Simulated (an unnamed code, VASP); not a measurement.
# Cross-check of TeMoS between VASP and the unnamed code, part 3 of 3

One calculation is typed for both programs; each brings its own data sets. How far apart do they land? The cell is taken from a series of runs on this material, whose earlier steps may have relaxed, scaled, displaced or heated it; both programs get it as it stands.

VASP 6.6.1 and the unnamed code.

So far: Set-up; the unnamed code: zone-centre phonons, PBEsol, pair 1; VASP: zone-centre phonons, PBEsol, pair 1; Side by side.

**5. The unnamed code: zone-centre phonons, PBEsol, pair 2**

Level of this step: the unnamed code beside VASP: Kohn-Sham DFT, plane waves, PBEsol (unnamed code).

Second derivatives magnify differences that forces hide, and they need a tight electronic threshold.

The cell is taken from a series of runs on this material, whose earlier steps may have relaxed, scaled, displaced or heated it; both programs get it as it stands.

Contents of input.yaml:

```yaml
crystal:
  lattice:
    - [3.3143230745, 0.0, 0.0]
    - [-1.6571615372, 2.9276937384, 0.0]
    - [0.0, 0.0, 30.4]
  atoms:
    - { symbol: Mo, position: [0.3342422291, 0.6684844582, 0.3325251574] }
    - { symbol: S, position: [0.6661564448, 0.3323128897, 0.3804571645] }
    - { symbol: Te, position: [0.6662679927, 0.3325359854, 0.2705703098] }
  periodic: [true, true, false]
kpoints:
  mp_grid: { grid: [9, 9, 1] }
hamiltonian:
  xc: pbesol
  pseudopotentials: { kind: paw, paw: { folder: soft_1 }, xc_functional: pbe }
scf:
  occupations: { method: fixed }
output:
  eigenvalues: true
phonons:
  method: dfpt
```

Run with:

```
dft run input.yaml --threads 4 --pin off --max-ram 16384MiB --backend cpu --events-out ev --progress --plain --runs-dir out
```

Numbers of over 12 decimals in the logs are rounded to 6 here.

Output:

```text
[...]
Crystal: 3 atoms, lattice volume = 294.981 Å³
Basis set: ecut = 420 eV, 5833 PW (Γ), exchange–correlation on 48×48×432 points (8 copies of the dense FFT grid, shifted against one another)
Bands: 22, of which v1, the nominal top of the filled ones, is band 18 counted from 1 (17 counted from 0)
Symmetry: 2 space group operations
k-points: 25 of 81 (time reversal used)
[...]
k-point 2: bands = [... 14 lower, -7.8493, -6.9906, -6.3970, -5.7289, -3.7576, -2.8188, -2.6786, -1.6417]
  k-point 24: bands = [... 14 lower, -8.5051, -7.7929, -6.8320, -5.8900, -3.9787, -3.2651, -2.6517, -1.5035]
  ° read free of the cell's end (the report's vacuum.weakly_bound_levels)
[...]
ASR residual: 1.531e-4 → 0.000e0 eV/Å²; symmetrization residual: 1.399e-5 eV/Å²
  ASR residual per site (eV/Å²): 1.50e-4 2.85e-5 1.53e-4
  Γ frequencies (cm⁻¹): 0.00 0.00 0.00 161.38 162.33 231.90 330.02 334.52 411.95
[...]
[key lines of the parts left out:]
SCF converged after 14 iterations
Free energy (F): -12685.620567 eV
Fermi energy:    -5.150800 eV
```

Run time: 28 s. Hardware: 4 threads of Intel Xeon 6975P-C (Granite Rapids), shared host; peak memory 1.1 GiB.

**6. VASP: zone-centre phonons, PBEsol, pair 2**

The same cell, functional and mesh now go to VASP, with its own data sets.

Contents of INCAR:

```
SYSTEM = TeMoS
PREC = Accurate
ENCUT = 500
EDIFF = 1E-08
NELM = 120
ISMEAR = 0
SIGMA = 0.01
LREAL = .FALSE.
ALGO = Normal
GGA = PS
NBANDS = 19
LASPH = .TRUE.
LORBIT = 11
LWAVE = .FALSE.
LCHARG = .FALSE.
ISIF = 2
IBRION = 8
GGA_COMPAT = .FALSE.
EFERMI = MIDGAP
NELMDL = -8
KPAR = 2
```

Contents of POSCAR:

```
TeMoS
1.0
    3.3143230745      0.0000000000      0.0000000000
   -1.6571615372      2.9276937384      0.0000000000
    0.0000000000      0.0000000000     30.4000000000
Mo S Te
1 1 1
Direct
    0.3342422291      0.6684844582      0.3325251574
    0.6661564448      0.3323128897      0.3804571645
    0.6662679927      0.3325359854      0.2705703098
```

Contents of KPOINTS:

```
Automatic mesh
0
Gamma
9 9 1
0 0 0
```

The projector-augmented-wave data sets are Mo_sv, S and Te (PBE family, release 64).

Run with:

```
mpirun -np 2 vasp_std
```

Output:

```text
[banner, memory and clock lines left out]
running    2 mpi-ranks, on    1 nodes
[...]
[... a notice as in an earlier step ...]

 LDA part: xc-table for (Slater+PW92), standard interpolation
 POSCAR, INCAR and KPOINTS ok, starting setup
[...]
entering main loop
       N       E                     dE             d eps       ncg     rms          rms(c)
DAV:   1     0.137383494568E+03    0.13738E+03   -0.12355E+04  1350   0.979E+02
DAV:   2    -0.101572885116E+02   -0.14754E+03   -0.14404E+03  1337   0.201E+02
DAV:   3    -0.223228707241E+02   -0.12166E+02   -0.12102E+02  1306   0.523E+01
DAV:   4    -0.225212017369E+02   -0.19833E+00   -0.19771E+00  1457   0.714E+00
[...]
DAV:  30    -0.213118841278E+02   -0.81974E-07    0.39605E-10   803   0.626E-05    0.830E-05
DAV:  31    -0.213118841603E+02   -0.32470E-07    0.67766E-10   688   0.539E-05    0.318E-05
DAV:  32    -0.213118841682E+02   -0.78858E-08    0.80309E-10   632   0.283E-05
   1 F= -.21311884E+02 E0= -.21311884E+02  d E =0.000000E+00
[...]
RMM:  10    -0.348449304750E-01    0.39463E-07    0.55957E-09  1804   0.420E-05    0.105E-05
RMM:  11    -0.348449191230E-01    0.11352E-07    0.39004E-09  1734   0.149E-05    0.460E-06
RMM:  12    -0.348449133807E-01    0.57423E-08   -0.58132E-10  1690   0.850E-06    0.217E-06
 first order change of Fermi-energy  -0.27509E-01
 force on displaced ion       3 direction 2 :  -0.000  -6.704  -0.187
 Linear response progress:
  Degree of freedom:   9/  9
       N       E                     dE             d eps       ncg     rms          rms(c)
RMM:   1    -0.968036175374E-01   -0.96804E-01    0.43233E-03  2368   0.106E+00
RMM:   2    -0.915883620451E-01    0.52153E-02   -0.55715E-03  1629   0.332E-01    0.198E-01
RMM:   3    -0.914950296207E-01    0.93332E-04   -0.81558E-04  1493   0.155E-01    0.184E-01
RMM:   4    -0.914622686190E-01    0.32761E-04   -0.10493E-04  1516   0.619E-02    0.126E-01
[...]
RMM:  14    -0.915131947136E-01   -0.36408E-06   -0.43001E-08  1710   0.207E-04    0.479E-05
RMM:  15    -0.915132404388E-01   -0.45725E-07   -0.50941E-08  1748   0.125E-04    0.528E-05
RMM:  16    -0.915132453905E-01   -0.49516E-08   -0.21998E-08  1745   0.832E-05    0.351E-05
 first order change of Fermi-energy  -0.10871E+01
 force on displaced ion       3 direction 3 :  -0.000  -0.189 -12.952
 Linear response finished
```

OUTCAR, selected parts (step 6):

```text
  Total       -0.2473576     -1.2717833      0.0445354     -0.0000000      0.0012088      0.0000000
  in kB       -1.3435127     -6.9076392      0.2418922     -0.0000000      0.0065658      0.0000000
  external PRESSURE =      -2.6697532 kB  Pullay stress =       0.0000000 kB

 POSITION                                       TOTAL-FORCE (eV/Angst)
 -----------------------------------------------------------------------------------
      0.00000      1.95712     10.10876         0.000000      0.000165      0.027752
      1.65716      0.97291     11.56590         0.000000      0.000355      0.003494
      1.65716      0.97356      8.22534        -0.000000     -0.000519     -0.031246
 -----------------------------------------------------------------------------------
    total drift:                                0.000012      0.000032     -0.000173

[... 1 part as in an earlier step ...]

[... 1 further part left out ...]
```

**7. Comparison**

What differs besides the data sets and the points named for the pairs above, as far as they apply: the data sets hold 36 valence electrons in the unnamed code (on its PAW soft_1 files) and 26 in VASP. Total energies have different zeros and are not compared.

Compared:

```
             quantity  unnamed  VASP  difference
optical mode 1 (cm⁻¹)   161.4  161.5     -0.07 %
optical mode 2 (cm⁻¹)   162.3  162.4     -0.05 %
optical mode 3 (cm⁻¹)   231.9  232.9     -0.42 %
optical mode 4 (cm⁻¹)   330.0  329.8     +0.06 %
optical mode 5 (cm⁻¹)   334.5  334.3     +0.07 %
optical mode 6 (cm⁻¹)   411.9  412.2     -0.07 %
```

Modes are paired by rising frequency, not by their patterns, so a pair may set unlike modes beside each other; they are those without the splitting of longitudinal modes. Where the cell holds vacuum, a pressure given here is an average over it and none of the material.

**8. What came out**

| Property | Result |
| --- | --- |
| r.m.s. difference of the optical zone-centre modes, each program's sorted by frequency (zone-centre phonons, PBEsol, pair 1) | 0.44 cm⁻¹ |
| r.m.s. difference of the optical zone-centre modes, each program's sorted by frequency (zone-centre phonons, PBEsol, pair 2) | 0.44 cm⁻¹ |

What this shows: The r.m.s. difference of the optical zone-centre modes, each program's sorted by frequency is 0.44 cm⁻¹ (zone-centre phonons, PBEsol, pair 1). The data sets hold unlike numbers of valence electrons (36 in the unnamed code and 26 in VASP), so part of the differences may come from the potentials. Such differences can come from data sets, numerical settings and the points named under the comparisons, not from the functional's error against experiment.

[Lines on the potential files, build, host, timing and source positions are cut from VASP's logs without a mark.]

[Logs are printed without paths, hosts, clocks, repeated set-up lines and the standing remarks that a program may print on its own settings, such as how far it seeks lower states.]

[Hosts, paths, dates, database ids (printed as entryN), source tags and the programs' standing remarks are cut or masked in the printed files.]

[VASP runs that did not converge can be left out without a line of their own.]
